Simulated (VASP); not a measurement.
Output of a VASP run:

File OSZICAR:
```
       N       E                     dE             d eps       ncg     rms          rms(c)
DAV:   1     0.506515737248E+03    0.50652E+03   -0.17295E+04  4184   0.154E+03
DAV:   2     0.513968437006E+02   -0.45512E+03   -0.42472E+03  4560   0.403E+02
DAV:   3    -0.332380022579E+02   -0.84635E+02   -0.77308E+02  5256   0.158E+02
DAV:   4    -0.495775534317E+02   -0.16340E+02   -0.14811E+02  7824   0.563E+01
DAV:   5    -0.532352939925E+02   -0.36577E+01   -0.34177E+01  7184   0.218E+01    0.272E+01
DAV:   6    -0.509204197924E+02    0.23149E+01   -0.11893E+02  7232   0.100E+02    0.181E+01
DAV:   7    -0.505954877142E+02    0.32493E+00   -0.17945E+01  6696   0.431E+01    0.111E+01
DAV:   8    -0.496501771430E+02    0.94531E+00   -0.38409E+00  6808   0.130E+01    0.679E+00
DAV:   9    -0.498416877432E+02   -0.19151E+00   -0.35484E+00  7384   0.138E+01    0.340E+00
DAV:  10    -0.495576746594E+02    0.28401E+00   -0.17414E+00  7576   0.132E+01    0.888E-01
DAV:  11    -0.495508591511E+02    0.68155E-02   -0.14931E-01  7408   0.259E+00    0.476E-01
DAV:  12    -0.495506047494E+02    0.25440E-03   -0.68168E-03  7232   0.489E-01    0.284E-01
DAV:  13    -0.495492243466E+02    0.13804E-02   -0.48834E-03  7456   0.518E-01    0.117E-01
DAV:  14    -0.495490215652E+02    0.20278E-03   -0.10625E-03  7600   0.237E-01    0.504E-02
DAV:  15    -0.495489731563E+02    0.48409E-04   -0.18818E-04  7696   0.115E-01    0.187E-02
DAV:  16    -0.495489684942E+02    0.46621E-05   -0.79947E-05  7408   0.778E-02    0.108E-02
DAV:  17    -0.495489672509E+02    0.12433E-05   -0.94982E-06  6464   0.179E-02    0.615E-03
DAV:  18    -0.495489666916E+02    0.55930E-06   -0.17738E-06  4024   0.129E-02
   1 F= -.49548967E+02 E0= -.49537658E+02  d E =-.226182E-01  mag=     0.0000     0.0000    -0.0000
```

OUTCAR:
```
------------------------ aborting loop because EDIFF is reached ----------------------------------------
  FORCE on cell =-STRESS in cart. coord.  units (eV):
  Direction    XX          YY          ZZ          XY          YZ          ZX
  --------------------------------------------------------------------------------------
  Total       -5.5650747     -5.5650742     -6.5047804      0.0000000      0.0000000      0.0000000
  in kB      -79.5223956    -79.5223886    -92.9503642      0.0000000      0.0000000      0.0000000
  external PRESSURE =     -83.9983828 kB  Pullay stress =       0.0000000 kB
  volume of cell :      112.12
      direct lattice vectors                 reciprocal lattice vectors
     5.428550000  0.000000000  0.000000000     0.184211253  0.106354421  0.000000000
    -2.714275000  4.701262000  0.000000000     0.000000000  0.212708843  0.000000000
     0.000000000  0.000000000  4.393330000     0.000000000  0.000000000  0.227617775
 POSITION                                       TOTAL-FORCE (eV/Angst)
 -----------------------------------------------------------------------------------
      0.00000      0.00000      0.00000         0.000000      0.000000      0.000000
     -0.00000      3.13418      0.00000        -0.000000      0.000000     -0.000000
      2.71428      1.56709      0.00000        -0.000000     -0.000000      0.000000
      2.71428      0.00000      2.19666        -0.000000      0.000000      0.000000
      1.35714      2.35063      2.19666        -0.000000      0.000000      0.000000
     -1.35714      2.35063      2.19666        -0.000000      0.000000      0.000000
 -----------------------------------------------------------------------------------
    total drift:                                0.000000     -0.000000     -0.000000
  FREE ENERGIE OF THE ION-ELECTRON SYSTEM (eV)
  ---------------------------------------------------
  free  energy   TOTEN  =       -49.5489666916 eV

  energy  without entropy=      -49.5263485104  energy(sigma->0) =      -49.53765760

 total charge

# of ion       s       p       d       f       tot
--------------------------------------------------
    1        2.033   5.642   0.622   0.189   8.487
    2        0.719   0.554   8.067   0.000   9.340
    3        0.719   0.554   8.067   0.000   9.340
    4        0.707   0.612   8.002   0.000   9.322
    5        0.707   0.612   8.002   0.000   9.322
    6        0.707   0.612   8.002   0.000   9.322
--------------------------------------------------
tot          5.593   8.587  40.763   0.189  55.131

 magnetization (x)

# of ion       s       p       d       f       tot
--------------------------------------------------
    1        0.000  -0.000   0.000  -0.000   0.000
    2        0.000   0.000   0.000   0.000   0.000
    3        0.000   0.000   0.000   0.000   0.000
    4        0.000   0.000   0.000   0.000   0.000
    5        0.000   0.000   0.000   0.000   0.000
    6        0.000  -0.000   0.000   0.000  -0.000
--------------------------------------------------
tot          0.000  -0.000   0.000  -0.000   0.000

 magnetization (y)

# of ion       s       p       d       f       tot
--------------------------------------------------
    1        0.000   0.000   0.000  -0.000   0.000
    2        0.000   0.000   0.000   0.000   0.000
    3        0.000   0.000  -0.000   0.000  -0.000
    4       -0.000   0.000   0.000   0.000   0.000
    5        0.000   0.000   0.000   0.000   0.000
    6       -0.000  -0.000   0.000   0.000  -0.000
--------------------------------------------------
tot         -0.000  -0.000  -0.000  -0.000  -0.000

 magnetization (z)

# of ion       s       p       d       f       tot
...
```
(Selected blocks of OUTCAR.)

POSCAR:
```
LaPt5
1
    5.4285500000     0.0000000000     0.0000000000
   -2.7142750000     4.7012620000     0.0000000000
    0.0000000000     0.0000000000     4.3933300000
La Pt
1 5
Direct
  0.0000000000   0.0000000000   0.0000000000
  0.3333330000   0.6666670000   0.0000000000
  0.6666670000   0.3333330000   0.0000000000
  0.5000000000   0.0000000000   0.5000000000
  0.5000000000   0.5000000000   0.5000000000
  0.0000000000   0.5000000000   0.5000000000
```

Q: Write an INCAR and KPOINTS that could have produced this output.

A: One answer among several that fit: the input of the run itself, LDA (Ceperley-Alder, Perdew-Zunger) with spin-orbit coupling, plane waves, VASP's LDA PAW potentials (set 64).

INCAR:
```
SYSTEM = LaPt5
PREC = Accurate
ENCUT = 300
EDIFF = 1E-6
NELM = 100
ALGO = Normal
LREAL = .FALSE.
LASPH = .TRUE.
ISMEAR = 0
SIGMA = 0.1
LMAXMIX = 6
LWAVE = .FALSE.
LCHARG = .FALSE.
ISIF = 2
LSORBIT = .TRUE.
LNONCOLLINEAR = .TRUE.
MAGMOM = 0.0 0.0 0.0 0.0 0.0 0.0 0.0 0.0 0.0 0.0 0.0 0.0 0.0 0.0 0.0 0.0 0.0 0.0
GGA_COMPAT = .FALSE.
LORBIT = 11
```

### KPOINTS
```
Automatic mesh
0
Gamma
6 6 7
0 0 0
```

POTCAR, in this order: La Pt (LDA.64 set). Program: vasp_ncl.

At this cut-off the stress carries a Pulay error, which pulls relaxed volumes low.

The structure comes from a computed database's LaPt5 entry (P6/mmm); how it stands against other phases isn't given here. The cell was not relaxed at this level. The run is one of a series of settings (GGA_COMPAT = .FALSE., LNONCOLLINEAR = .TRUE., LSORBIT = .TRUE., MAGMOM = 0.0 0.0 0.0 0.0 0.0 0.0 0.0 0.0 0.0 0.0 0.0 0.0 0.0 0.0 0.0 0.0 0.0 0.0, program vasp_ncl against the base run), some of them coarse on purpose.
